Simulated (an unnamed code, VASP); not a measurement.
# ZrSe2 in two plane-wave programs, part 2 of 2

One calculation is typed for both programs; each brings its own data sets. How far apart do they land? Of the first pair: The structure shown is the start of the unnamed-code relaxation below; VASP solves that cell, so the two are compared at the walk's first step.

VASP 6.6.1 and the unnamed code.

So far: The structure; the unnamed code: relaxation, PBE; VASP: single point, PBE, start cell, pair 1.

**3. VASP: single point, PBE, start cell, pair 1 (continued)**

Level of this step: PBE; plane waves and PAW (Zr_sv, Se) (VASP).

Numbers of over 12 decimals in the logs are rounded to 6 here.

OUTCAR, selected parts (step 3):

```text
ion  position               nearest neighbor table
   1  0.000  0.000  0.318-   2 2.61   3 2.61   2 2.61   3 2.61   2 2.61   3 2.61
   2  0.333  0.667  0.370-   1 2.61   1 2.61   1 2.61
   3  0.667  0.333  0.267-   1 2.61   1 2.61   1 2.61

  LATTYP: Found a hexagonal cell.
 ALAT       =     3.6540000000
 C/A-ratio  =     8.1956502463

 Subroutine GETGRP returns: Found 12 space group operations
 (whereof  6 operations were pure point group operations)

The static configuration has the point symmetry C_3v.
 The point group associated with its full space group is D_3d.

 Found      7 irreducible k-points:

   k-points           NKPTS =      7   k-points in BZ     NKDIM =      7   number of bands    NBANDS=     18

   dimension x,y,z NGX =    24 NGY =   24 NGZ =  196
   dimension x,y,z NGXF=    48 NGYF=   48 NGZF=  392

   ENCUT  =  400.0 eV  29.40 Ry    5.42 a.u.   5.96  5.96 48.84*2*pi/ulx,y,z

   NELECT =      24.0000    total number of electrons

 k-points in reciprocal lattice and weights: Automatic mesh
   0.00000000  0.00000000  0.00000000       0.028
   0.16666667  0.00000000  0.00000000       0.167
   0.33333333  0.00000000  0.00000000       0.167
   0.50000000  0.00000000  0.00000000       0.083
   0.16666667  0.16666667  0.00000000       0.167
   0.33333333  0.16666667  0.00000000       0.333
   0.33333333  0.33333333  0.00000000       0.056

 dipolmoment           0.000000      0.000000      0.000004 electrons x Angstroem

 average (electrostatic) potential at core
       1 -87.3423       2 -60.9209       3 -60.9210

 E-fermi :  -3.0552

 k-point     1 :       0.0000    0.0000    0.0000
  band No.  band energies     occupation
    ...
      8      -6.0500      2.00000
      9      -6.0500      2.00000
     10      -4.6265      2.00000
     11      -3.1885      1.99746
     12      -3.1885      1.99746
     13      -2.1612      0.00000
     14      -2.1612      0.00000
     15      -1.5152      0.00000
     16       1.3855      0.00000
     17       1.7032      0.00000
    ...

 k-point     2 :       0.1667    0.0000    0.0000
  band No.  band energies     occupation
    ...
      8      -6.7038      2.00000
      9      -5.9107      2.00000
     10      -5.0219      2.00000
     11      -4.0810      2.00000
     12      -3.9882      2.00000
     13      -2.1982      0.00000
     14      -1.2558      0.00000
     15      -0.9833      0.00000
     16       0.6166      0.00000
     17       1.5369      0.00000
    ...

 k-point     3 :       0.3333    0.0000    0.0000
  band No.  band energies     occupation
    ...
      8      -6.8757      2.00000
      9      -6.2793      2.00000
     10      -5.8729      2.00000
     11      -4.5388      2.00000
     12      -4.3951      2.00000
     13      -2.7150      0.00000
     14      -0.5923      0.00000
     15      -0.3383      0.00000
     16       1.3649      0.00000
     17       1.7673      0.00000
    ...

  Total        4.9139397      4.9139402      3.8844378      0.0000000      0.0000000     -0.0000000
  in kB       22.7363476     22.7363501     17.9729372      0.0000000      0.0000000     -0.0000000
  external PRESSURE =      21.1485450 kB  Pullay stress =       0.0000000 kB

  energy-cutoff  :      400.00
  volume of cell :      346.27
      direct lattice vectors                 reciprocal lattice vectors
     3.654000000  0.000000000  0.000000000     0.273672687  0.158004991  0.000000000
    -1.827000000  3.164457000  0.000000000     0.000000000  0.316009982  0.000000000
     0.000000000  0.000000000 29.946906000     0.000000000  0.000000000  0.033392431

 POSITION                                       TOTAL-FORCE (eV/Angst)
 -----------------------------------------------------------------------------------
      0.00000      0.00000      9.53673        -0.000000     -0.000000      0.000000
     -0.00000      2.10964     11.07345        -0.000000      0.000000      1.279610
      1.82700      1.05482      8.00000         0.000000     -0.000000     -1.279610
 -----------------------------------------------------------------------------------
    total drift:                                0.000000      0.000000      0.000061

  FREE ENERGIE OF THE ION-ELECTRON SYSTEM (eV)
  ---------------------------------------------------
  free  energy   TOTEN  =       -19.3275630038 eV

  energy  without entropy=      -19.3275185880  energy(sigma->0) =      -19.32754080

 vacuum level on the upper side and lower side of the slab         2.143         2.143

 total charge
# of ion       s       p       d       tot
------------------------------------------
    1        2.180   6.030   1.564   9.774
    2        1.463   2.455   0.033   3.951
    3        1.463   2.455   0.033   3.951
--------------------------------------------------
tot          5.106  10.940   1.630  17.675

[... 3 further parts left out ...]
```

**4. Comparison**

Known differences besides the potentials themselves: the unnamed code cuts the interaction across the vacuum, VASP repeats the sheet with a dipole correction (LDIPOL); the data sets hold 44 valence electrons in the unnamed code (on its default PAW (the set named soft_2) files) and 24 in VASP; the cutoff is 420 eV in the unnamed code and 400 eV in VASP. Total energies have different zeros and are not compared.

Forces (eV/Å; atoms numbered as in POSCAR):

| atom | unnamed code x, y, z | VASP x, y, z |
| --- | --- | --- |
| Zr1 | 0.000, 0.000, 0.000 | 0.000, 0.000, 0.000 |
| Se2 | 0.000, 0.000, 1.253 | 0.000, 0.000, 1.280 |
| Se3 | 0.000, 0.000, -1.253 | 0.000, 0.000, -1.280 |

The forces differ by 12 meV/Å r.m.s., which is 2.1 % of the r.m.s. force of 0.603 eV/Å (both taken over all components). Where the cell holds vacuum, a pressure given here is an average over it and none of the material.

**5. The unnamed code: relaxation, PBE**

This run makes the geometry at which the two programs are then compared.

The structure compared here is the end of the unnamed-code relaxation.

This is the run of step 2 again, met here at its other cell.

**6. VASP: single point, PBE, relaxed cell, pair 2**

The same cell, functional, mesh and smearing now go to VASP, with its own data sets.

File INCAR:

```
SYSTEM = ZrSe2
PREC = Accurate
ENCUT = 400
EDIFF = 1E-06
NELM = 120
ISMEAR = -1
SIGMA = 0.02
LREAL = .FALSE.
ALGO = Normal
GGA = PE
NBANDS = 18
LASPH = .TRUE.
LORBIT = 11
LWAVE = .FALSE.
LCHARG = .FALSE.
ISIF = 2
LDIPOL = .TRUE.
IDIPOL = 3
DIPOL = 0.5 0.5 0.318
LVHAR = .TRUE.
GGA_COMPAT = .FALSE.
EFERMI = MIDGAP
NELMDL = -8
```

File POSCAR:

```
ZrSe2
1.0
    3.8069641853      0.0000000000      0.0000000000
   -1.9034820927      3.2969276958      0.0000000000
    0.0000000000      0.0000000000     29.9469055630
Zr Se
1 2
Direct
    0.0000000000      0.0000000000      0.3184544851
    0.3333333333      0.6666666667      0.3711172952
    0.6666666667      0.3333333333      0.2657916751
```

File KPOINTS:

```
Automatic mesh
0
Gamma
6 6 1
0 0 0
```

PAW data sets: Zr_sv and Se (PBE family, release 64).

Launch:

```console
mpirun -np 1 vasp_std
```

The log of the run:

```text
[... set-up lines as in an earlier step ...]
 entering main loop
       N       E                     dE             d eps       ncg     rms          rms(c)
DAV:   1     0.154171625052E+03    0.15417E+03   -0.86677E+03   316   0.780E+02
DAV:   2    -0.305609365466E+01   -0.15723E+03   -0.15455E+03   360   0.197E+02
DAV:   3    -0.209565055393E+02   -0.17900E+02   -0.17872E+02   464   0.628E+01
DAV:   4    -0.212870991838E+02   -0.33059E+00   -0.33000E+00   364   0.893E+00
[...]
DAV:  23    -0.195756441202E+02   -0.42303E-05   -0.12892E-07   242   0.862E-04    0.110E-04
DAV:  24    -0.195756452687E+02   -0.11485E-05   -0.17088E-08   224   0.398E-04    0.169E-04
DAV:  25    -0.195756458354E+02   -0.56661E-06   -0.63623E-09   206   0.240E-04
   1 F= -.19575646E+02 E0= -.19575646E+02  d E =-.177784E-06
```

Parts of OUTCAR (step 6):

```text
  Total        0.0101355      0.0101355      0.0118386     -0.0000000      0.0000000      0.0000000
  in kB        0.0432033      0.0432033      0.0504629     -0.0000000      0.0000000      0.0000000
  external PRESSURE =       0.0456232 kB  Pullay stress =       0.0000000 kB

 POSITION                                       TOTAL-FORCE (eV/Angst)
 -----------------------------------------------------------------------------------
      0.00000      0.00000      9.53673        -0.000000      0.000000      0.000000
     -0.00000      2.19795     11.11381         0.000000     -0.000000      0.017484
      1.90348      1.09898      7.95964         0.000000      0.000000     -0.017484
 -----------------------------------------------------------------------------------
    total drift:                                0.000000      0.000000      0.000046

  FREE ENERGIE OF THE ION-ELECTRON SYSTEM (eV)
  ---------------------------------------------------
  free  energy   TOTEN  =       -19.5756458354 eV

  energy  without entropy=      -19.5756456576  energy(sigma->0) =      -19.57564575

[... 1 part as in an earlier step ...]

[... 2 further parts left out ...]
[key lines of the parts left out:]
E-fermi :  -3.3633
```

**7. Differences**

What differs besides the data sets and the points named for the pairs above, as far as they apply: the data sets hold 44 valence electrons in the unnamed code (on its default PAW (the set named soft_2) files) and 24 in VASP. Total energies have different zeros and are not compared.

The two programs side by side:

| quantity | unnamed code | VASP | difference |
| --- | --- | --- | --- |
| gap on the k mesh (eV) | 0.520 | 0.519 | +0.001 |

The largest component of a force difference here is 18 meV/Å. A gap on the mesh is an upper bound, since the band edges may lie between its points. Where the cell holds vacuum, a pressure given here is an average over it and none of the material.

**8. What came out**

```yaml
r_m_s_force_difference_single_point_pbe_start_cell_pair_1: 2.1 % of the r.m.s. force
difference_in_gap_on_the_k_mesh_single_point_pbe_relaxed_cell_pair_2: 9.8e-4 eV
r_m_s_force_difference_single_point_pbe_relaxed_cell_pair_2: 8.3 meV/Å
```

**Reading.** The r.m.s. force difference is 8.3 meV/Å (single point, PBE, relaxed cell, pair 2), within the 12 meV/Å picked in this series as the mark of a large difference. The data sets hold unlike numbers of valence electrons (44 in the unnamed code and 24 in VASP), so part of the differences may come from the potentials. How closely two codes agree says nothing of how well the functional describes the real material.

[Lines on the potential files, build, host, timing and source positions are cut from VASP's logs without a mark.]

[Logs are printed without paths, hosts, clocks, repeated set-up lines and the standing remarks that a program may print on its own settings, such as how far it seeks lower states.]

[Hosts, paths, dates, database ids (printed as entryN), source tags and the programs' standing remarks are cut or masked in the printed files.]

[VASP runs that did not converge can be left out without a line of their own.]
